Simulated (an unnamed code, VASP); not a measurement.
One calculation of Ca2Ir, two programs

```
CELL_PARAMETERS angstrom
1.65722 0.95680 5.57347
-1.65722 0.95680 5.57347
0.00000 -1.91360 5.57347
ATOMIC_POSITIONS crystal
Ca 0.25000 0.25000 0.25000
Ca 0.75000 0.75000 0.75000
Ir 0.00000 0.00000 0.00000
```

Change from the starting cell: species swapped into the NiI2 type (R-3m, No. 166).

Alike in both runs: task relaxation of cell and atoms; functional PBE; k mesh 6 × 6 × 6; occupations gaussian, width 0.1 eV; no spin polarisation.

```csv
,VASP,unnamed code
version,VASP 6.6.1,unnamed code
potentials or method,"VASP PAW PBE potentials, release 64 (Ca_sv, Ir)","scalar-relativistic, plane waves, PAW"
plane-wave cutoff (eV),600,420
valence electrons in the cell,29,37
```

The unnamed code gave:

- gap on the k mesh at the Fermi level, each at its own relaxed structure (eV): none
- relaxed volume (Å³/atom): 27.14
- relaxed cell length with the largest relative difference (Å): 4.871
- energy change over the relaxation (meV/atom): -1838

**Question.** Estimate VASP's values.

**Answer.** gap on the k mesh at the Fermi level, each at its own relaxed structure (eV): none; relaxed volume (Å³/atom): 27.12; relaxed cell length with the largest relative difference (Å): 4.860; energy change over the relaxation (meV/atom): -1865.

A gap of «none» marks a metal or a gap that the smearing closes. The two sets of potentials don't hold the same shells in valence.

Caveats: the k mesh is coarse (spacing up to 0.37 Å⁻¹), so the values aren't converged; the volume moved by over 15 %. Spin-orbit coupling is left out, which matters for the levels of Ir.

Time and hardware:

|  | VASP | unnamed code |
| --- | --- | --- |
| wall time | not given | 21 s |
| run on | 1 core | 1 thread |
| processor | Intel Xeon 6975P-C (Granite Rapids) | AMD EPYC 9R45 (Zen 5) |
| launch command | `mpirun -np 1 vasp_std > vasp.out` | `dft run input.yaml --threads 1 --pin off --max-ram 2048MiB --backend cpu --events-out ev --progress --plain --runs-dir out` |

Each time is that of a single run on a host shared with other jobs, which can slow it. The unnamed code's time covers its whole relaxation, of 22 steps. The unnamed code was a development build. These times show the scale of the cost.
